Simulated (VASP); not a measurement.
# LaP (Fm-3m) in VASP: further runs

Runs on LaP. Level: r2SCAN. Tasks: relaxation of cell and atoms.

Program: VASP 6.6.1. These are calculated values, not measurements. Logs are shortened: lines on timing, memory, paths and dates and some standing lists are left out, and cuts for length are marked.

## (1) The cell of the first run

It takes space group Fm-3m (No. 225, cubic). The conventional cell has a = 6.020 Å, b = 6.020 Å, c = 6.020 Å, α = 90.00°, β = 90.00°, γ = 90.00°. Within 4.0 Å of La (site symmetry m-3m) lie 6 P at 3.01 Å. Within 4.0 Å of P (site symmetry m-3m) lie 6 La at 3.01 Å.

## (2) Relaxation of cell and atoms, r2SCAN

Input file POSCAR:

```
LaP
1.0
    0.0000000000      3.0100000000      3.0100000000
    3.0100000000      0.0000000000      3.0100000000
    3.0100000000      3.0100000000      0.0000000000
La P
1 1
Direct
    0.0000000000      0.0000000000      0.0000000000
    0.5000000000      0.5000000000      0.5000000000
```

Input file INCAR.step1:

```
SYSTEM = LaP
ALGO = Normal ; EDIFF = 1E-4
ENCUT = 600 ; GGA = PE
ISMEAR = -1 ; LASPH = .TRUE.
LCHARG = .FALSE. ; LREAL = .FALSE.
LWAVE = .TRUE. ; NELM = 60
PREC = Accurate ; SIGMA = 0.05
```

Input file INCAR.step2:

```
SYSTEM = LaP
ALGO = Normal ; EDIFF = 1E-7
EDIFFG = -0.03 ; ENCUT = 600
IBRION = 2 ; ISIF = 3
ISMEAR = -1 ; ISTART = 1
LASPH = .TRUE. ; LCHARG = .FALSE.
LMIXTAU = .TRUE. ; LREAL = .FALSE.
LWAVE = .FALSE. ; METAGGA = R2SCAN
NELM = 60 ; NSW = 80
PREC = Accurate ; SIGMA = 0.05
```

Input file KPOINTS:

```
k-points
0
G
  6 6 6
  0 0 0
```

Potentials or basis: VASP PAW PBE potentials, release 64 (La, P).

Command:

```bash
$ cat potpaw_PBE.64/La/POTCAR potpaw_PBE.64/P/POTCAR > POTCAR
$ cp INCAR.step1 INCAR
$ mpirun -np 1 vasp_std > vasp.out
$ cp INCAR.step2 INCAR
$ mpirun -np 1 vasp_std > vasp.out
```

OUTCAR:

```text
SYSTEM = LaP
   EDIFF = 1E-7
   EDIFFG = -0.03
   ENCUT = 600
   IBRION = 2
   ISIF = 3
   ISMEAR = -1
   ISTART = 1
   LASPH = .TRUE.
   LREAL = .FALSE.
   METAGGA = R2SCAN
   NELM = 60
   NSW = 80
   PREC = Accurate

 ion  position               nearest neighbor table
   1  0.000  0.000  0.000-   2 3.01   2 3.01   2 3.01   2 3.01   2 3.01   2 3.01
   2  0.500  0.500  0.500-   1 3.01   1 3.01   1 3.01   1 3.01   1 3.01   1 3.01

  LATTYP: Found a face centered cubic cell.
 ALAT       =     6.0200000000

  Lattice vectors:

 A1 = (   0.0000000000,   3.0100000000,   3.0100000000)
 A2 = (   3.0100000000,   0.0000000000,   3.0100000000)
 A3 = (   3.0100000000,   3.0100000000,   0.0000000000)

Analysis of symmetry for initial positions (statically):
=====================================================================
 Subroutine PRICEL returns:
 Original cell was already a primitive cell.

 Routine SETGRP: Setting up the symmetry group for a
 face centered cubic supercell.

 Subroutine GETGRP returns: Found 48 space group operations
 (whereof 48 operations were pure point group operations)
 out of a pool of 48 trial point group operations.

The static configuration has the point symmetry O_h .

Analysis of symmetry for dynamics (positions and initial velocities):
=====================================================================
 Subroutine PRICEL returns:
 Original cell was already a primitive cell.

 Routine SETGRP: Setting up the symmetry group for a
 face centered cubic supercell.

 Subroutine GETGRP returns: Found 48 space group operations
 (whereof 48 operations were pure point group operations)
 out of a pool of 48 trial point group operations.

The dynamic configuration has the point symmetry O_h .

 Subroutine INISYM returns: Found 48 space group operations
 (whereof 48 operations are pure point group operations),
 and found     1 'primitive' translations

----------------------------------------------------------------------------------------

                                     Primitive cell

  volume of cell :      54.5418

  direct lattice vectors                    reciprocal lattice vectors
     0.000000000  3.010000000  3.010000000    -0.166112957  0.166112957  0.166112957
     3.010000000  0.000000000  3.010000000     0.166112957 -0.166112957  0.166112957
     3.010000000  3.010000000  0.000000000     0.166112957  0.166112957 -0.166112957

  length of vectors
     4.256782823  4.256782823  4.256782823     0.287716081  0.287716081  0.287716081

  position of ions in fractional coordinates (direct lattice)
     0.000000000  0.000000000  0.000000000
     0.500000000  0.500000000  0.500000000

  ion indices of the primitive-cell ions
   primitive index   ion index
                 1           1
                 2           2

----------------------------------------------------------------------------------------

 KPOINTS: k-points

Automatic generation of k-mesh.
 Grid dimensions read from file:
 generate k-points for:    6    6    6

 Generating k-lattice:

  Cartesian coordinates                     Fractional coordinates (reciprocal lattice)
    -0.027685493  0.027685493  0.027685493     0.166666667  0.000000000  0.000000000
     0.027685493 -0.027685493  0.027685493     0.000000000  0.166666667  0.000000000
     0.027685493  0.027685493 -0.027685493     0.000000000  0.000000000  0.166666667

  Length of vectors
     0.047952680  0.047952680  0.047952680

  Shift w.r.t. Gamma in fractional coordinates (k-lattice)
     0.000000000  0.000000000  0.000000000

 Subroutine IBZKPT returns following result:
 ===========================================

 Found     16 irreducible k-points:

 Following reciprocal coordinates:
            Coordinates               Weight
  0.000000  0.000000  0.000000      1.000000
  0.166667  0.000000  0.000000      8.000000
  0.333333  0.000000  0.000000      8.000000
  0.500000  0.000000  0.000000      4.000000
  0.166667  0.166667  0.000000      6.000000
  0.333333  0.166667  0.000000     24.000000
[... 8 lines left out ...]
[... 35 lines left out ...]
  ---------------------------------------------------
  free  energy   TOTEN  =       -42.3652694058 eV

  energy  without entropy=      -42.3631689381  energy(sigma->0) =      -42.36421917

--------------------------------------- Ionic step        2  -------------------------------------------

 number of electron      16.0000000 magnetization

 E-fermi :   6.1954     XC(G=0):  -9.9863

 val. band max:        6.1181747609   @ k =   0.0000   0.0000   0.0000
 cond. band min:       6.2707427300   @ k =   0.5000   0.5000   0.0000
 fundamental gap:      0.1525679692
 Fermi energy:         6.1953851224

 k-point     1 :       0.0000    0.0000    0.0000
  band No.  band energies     occupation
      1     -26.9917      2.00000
      2     -10.0839      2.00000
      3     -10.0839      2.00000
      4     -10.0839      2.00000
      5      -3.4429      2.00000
      6       6.1182      1.64815
      7       6.1182      1.64815
      8       6.1182      1.64815
      9       8.0930      0.00000
     10       8.0930      0.00000
     11       8.0930      0.00000
     12       8.8566      0.00000

 k-point     2 :       0.1667    0.0000    0.0000
  band No.  band energies     occupation
      1     -26.9815      2.00000
      2     -10.2454      2.00000
      3     -10.0944      2.00000
      4     -10.0944      2.00000
      5      -3.1187      2.00000
      6       5.0980      2.00000
      7       5.4662      2.00000
      8       5.4662      2.00000
      9       8.1502      0.00000
     10       8.4412      0.00000
     11       8.4412      0.00000
     12       9.2391      0.00000
[... 230 lines left out ...]
 POSITION                                       TOTAL-FORCE (eV/Angst)
 -----------------------------------------------------------------------------------
      3.05680      6.11360      3.05680         0.000000      0.000000      0.000000
      3.05680      3.05680      3.05680        -0.000000     -0.000000     -0.000000
 -----------------------------------------------------------------------------------
    total drift:                                0.000000      0.000000     -0.000000

  FREE ENERGIE OF THE ION-ELECTRON SYSTEM (eV)
  ---------------------------------------------------
  free  energy   TOTEN  =       -42.3664017123 eV

  energy  without entropy=      -42.3650180536  energy(sigma->0) =      -42.36570988

--------------------------------------- Ionic step        3  -------------------------------------------

 number of electron      16.0000001 magnetization

 Free energy of the ion-electron system (eV)
  ---------------------------------------------------
  ext. energy  EPLUGINS =         0.00000000
  ---------------------------------------------------
  free energy    TOTEN  =       -42.37295415 eV

  energy without entropy =      -42.37120639  energy(sigma->0) =      -42.37208027

 E-fermi :   6.3719     XC(G=0): -10.0870

 val. band max:        6.3203375204   @ k =   0.0000   0.0000   0.0000
 cond. band min:       6.4207649317   @ k =   0.5000   0.5000   0.0000
 fundamental gap:      0.1004274113
 Fermi energy:         6.3718579342

 k-point     1 :       0.0000    0.0000    0.0000
  band No.  band energies     occupation
      1     -26.7017      2.00000
      2      -9.7971      2.00000
      3      -9.7971      2.00000
      4      -9.7971      2.00000
      5      -3.2916      2.00000
      6       6.3203      1.47400
      7       6.3203      1.47399
      8       6.3203      1.47399
      9       8.2909      0.00000
     10       8.2909      0.00000
     11       8.2909      0.00000
     12       9.0799      0.00000

 k-point     2 :       0.1667    0.0000    0.0000
  band No.  band energies     occupation
      1     -26.6902      2.00000
      2      -9.9754      2.00000
      3      -9.8084      2.00000
      4      -9.8084      2.00000
      5      -2.9470      2.00000
      6       5.2849      2.00000
      7       5.6466      2.00000
      8       5.6466      2.00000
      9       8.3604      0.00000
     10       8.6545      0.00000
     11       8.6545      0.00000
     12       9.5122      0.00000
[... 230 lines left out ...]
 POSITION                                       TOTAL-FORCE (eV/Angst)
 -----------------------------------------------------------------------------------
      0.00000      0.00000      0.00000         0.000000     -0.000000     -0.000000
      3.03419      3.03419      3.03419        -0.000000      0.000000      0.000000
 -----------------------------------------------------------------------------------
    total drift:                                0.000000      0.000000     -0.000000

  FREE ENERGIE OF THE ION-ELECTRON SYSTEM (eV)
  ---------------------------------------------------
  free  energy   TOTEN  =       -42.3729541549 eV

  energy  without entropy=      -42.3712063869  energy(sigma->0) =      -42.37208027

 reached required accuracy - stopping structural energy minimisation
```

Run time: 27 min. Hardware: 1 thread of Intel Xeon 8259CL, shared host; peak memory 0.22 GiB.

Results:

| Quantity | Value |
| --- | --- |
| Free energy | -42.3730 eV |
| Relaxed volume | 27.93 Å³/atom |
| Relaxed cell | a = 4.291 Å, b = 4.291 Å, c = 4.291 Å, α = 60.00°, β = 60.00°, γ = 60.00° |
| Space group after relaxing (to 0.1 Å) | Fm-3m (No. 225) |
| Energy gained by relaxing | 3.8 meV/atom |
| Ionic steps | 3 |
| Pressure after relaxing | 0.0 GPa |
| Band gap on the k mesh | 0.10 eV (least direct gap 0.36 eV) |

The path:
| step | energy change (eV) | largest force (eV/Å) | pressure (GPa) | volume (Å³) |
| --- | --- | --- | --- | --- |
| 1 | 0.0000 | 0.0000 | 1.89 | 54.54 |
| 2 | -0.0011 | 0.0000 | -1.63 | 57.13 |
| 3 | -0.0077 | 0.0000 | -0.02 | 55.87 |

Final structure:
```
La P
1.0
     0.00000    3.03419    3.03419
     3.03419    0.00000    3.03419
     3.03419    3.03419    0.00000
La P
1 1
Cartesian
  0.0000 0.0000 0.0000
  3.0342 3.0342 3.0342
```

Levels at points of the mesh, in eV from the valence-band top:
```csv
k point,band 5,band 6,band 7,band 8,band 9,band 10,band 11,band 12
"(0.00, 0.00, 0.00)",-9.61,0.00,0.00,0.00,1.97,1.97,1.97,2.76
"(0.50, 0.00, 0.00)",-8.16,-3.13,-1.81,-1.81,2.81,3.13,3.13,3.41
"(0.50, 0.50, 0.00)",-9.25,-1.09,-0.26,-0.26,0.10,3.28,3.32,3.39
```

Caveat: semilocal functionals underestimate gaps, and a narrow one can read as zero; the PAW data sets were made with another functional, which shifts forces and pressure a little; spin-orbit coupling is left out, which moves the levels of the heavy elements.

(Part 1 of 2 ends here.)

The gap in the log of VASP goes by the Fermi energy; the results here count the filled bands.